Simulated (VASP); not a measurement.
A run of VASP 6.6.1 is set up as follows.

Contents of INCAR:

```
ALGO = Fast
EDIFF = 1E-5
EDIFFG = -0.03
ENCUT = 520
GGA = PE
IBRION = 2
ISIF = 3
ISMEAR = 0
ISYM = 0
KPAR = 4
LASPH = T
LCHARG = F
LREAL = Auto
LWAVE = F
NELM = 80
NSW = 110
PREC = Normal
SIGMA = 0.15
```

File KPOINTS:

```
k-points
0
Gamma
  7 4 7
```

File POSCAR:

```
InGaO2
1.0
    1.5428707900      1.0273674400      6.7150995100
   -3.0436568300      1.9842730200     13.4298768100
   -0.0199897000     -1.6238873200      6.6625836800
In Ga O
2 2 4
Direct
    0.9996172400      0.9908946900      0.0225923200
    0.9847214800      0.5113176800      0.0033831800
    0.4892282300      0.2474624000      0.5155721600
    0.4752321500      0.7497927600      0.5217965200
    0.1274709700      0.0580930200      0.1119685500
    0.1290280700      0.5629027400      0.1017446400
    0.9136479400      0.4533530300      0.8388577500
    0.9046349900      0.9341212300      0.8929280300
```

Potentials or basis: VASP PAW PBE potentials, release 64 (In_d, Ga_d, O).

The run is started by

```bash
$ cat potpaw_PBE.64/In_d/POTCAR potpaw_PBE.64/Ga_d/POTCAR potpaw_PBE.64/O/POTCAR > POTCAR
$ mpirun -np 4 vasp_std > vasp.out
```

(1) Estimate the relaxed volume.

(2) Predict the space group after relaxing (to 0.05 Å).

(3) Estimate the band gap on the k mesh.

(4) Predict the relaxed cell.

Results:

(1) 13.23 Å³/atom.

(2) C2 (No. 5).

(3) none (metal or under the smearing width).

(4) a = 6.847 Å, b = 13.699 Å, c = 6.846 Å, α = 25.62°, β = 25.63°, γ = 25.65°.

Time and hardware: the PBE cell relaxation behind this (8 atoms in its input) needed 51 min of wall time on 4 MPI ranks of Intel Xeon Platinum 8259CL (Skylake/Cascade Lake). The host was shared with other jobs.
